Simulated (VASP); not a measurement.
VASP runs on MnAs (NiAs type) share one base input (PBE GGA, plane waves, VASP's PBE PAW potentials (set 64)) and change the settings named in each case.

**INCAR**
```
EDIFF  =  1E-6   ! SCF stop (eV)
ISIF  =  2   ! forces and stress, cell fixed
NELM  =  100
GGA  =  PE
LCHARG  =  .FALSE.
LORBIT  =  10
LREAL  =  .FALSE.   ! projection in real space or not
SYSTEM  =  MnAs
LASPH  =  .TRUE.   ! aspherical one-centre terms
LMAXMIX  =  4   ! l cut-off of mixed one-centre charges
LWAVE  =  .FALSE.
ALGO  =  Normal
ISPIN  =  2
SIGMA  =  0.1
PREC  =  Accurate
ENCUT  =  400   ! plane-wave cut-off (eV)
MAGMOM  =  2*3.6 2*0.0
ISMEAR  =  1   ! Methfessel-Paxton
```

File KPOINTS:
```
Automatic
0
gamma
  9 9 5
```

**POSCAR**
```
MnAs
11.514780
  0.1656344281  -0.2727529314   0.0000000000
  0.1656344281   0.2727529314   0.0000000000
  0.0000000000   0.0000000000   0.5000000000
Mn As
2 2
direct
  0.0000000000   0.0000000000   0.5000000000
  0.0000000000   0.0000000000   0.0000000000
  0.3333330000   0.6666670000   0.2500000000
  0.6932610000   0.3599270000   0.7500000000
```

POTCAR, in this order: Mn_pv As (PBE.64 set). Program: vasp_std.

```csv
change,E(σ→0) (eV/atom),pressure (GPa),largest force (eV/Å),moment (μB),−TS (eV),irreducible k-points
base run,-7.0329,-4.69,0.573,6.34,0.0010,123
KPOINTS 4×4×2 Monkhorst-Pack mesh,-7.0390,-7.41,0.528,5.79,-0.0021,8
KPOINTS 8×8×4 Monkhorst-Pack mesh,?,?,?,?,?,64
KPOINTS 10×10×6 Monkhorst-Pack mesh,?,?,?,?,?,150
KPOINTS 11×11×6 Monkhorst-Pack mesh,-7.0338,-4.65,0.576,6.36,-0.0001,183
```

Fill in the missing entries.

- KPOINTS 8×8×4 Monkhorst-Pack mesh, E(σ→0) (eV/atom): -7.0359
- KPOINTS 8×8×4 Monkhorst-Pack mesh, pressure (GPa): -4.01
- KPOINTS 8×8×4 Monkhorst-Pack mesh, largest force (eV/Å): 0.596
- KPOINTS 8×8×4 Monkhorst-Pack mesh, moment (μB): 6.48
- KPOINTS 8×8×4 Monkhorst-Pack mesh, −TS (eV): -0.0004
- KPOINTS 10×10×6 Monkhorst-Pack mesh, E(σ→0) (eV/atom): -7.0331
- KPOINTS 10×10×6 Monkhorst-Pack mesh, pressure (GPa): -4.13
- KPOINTS 10×10×6 Monkhorst-Pack mesh, largest force (eV/Å): 0.578
- KPOINTS 10×10×6 Monkhorst-Pack mesh, moment (μB): 6.45
- KPOINTS 10×10×6 Monkhorst-Pack mesh, −TS (eV): 0.0007

The moments were started parallel, and other spin orders were not tried in this run.

Left out are runs that ran out of time, are held back, or changed the cell or the kind of run, fixed moments of cells without a moment, rows past the twelfth, gaps on odd meshes, pressures of charged cells and columns that move by less than the noise.

The compound is MnAs in the NiAs type structure. The cell was not relaxed at this level, it is distorted from the ideal structure.
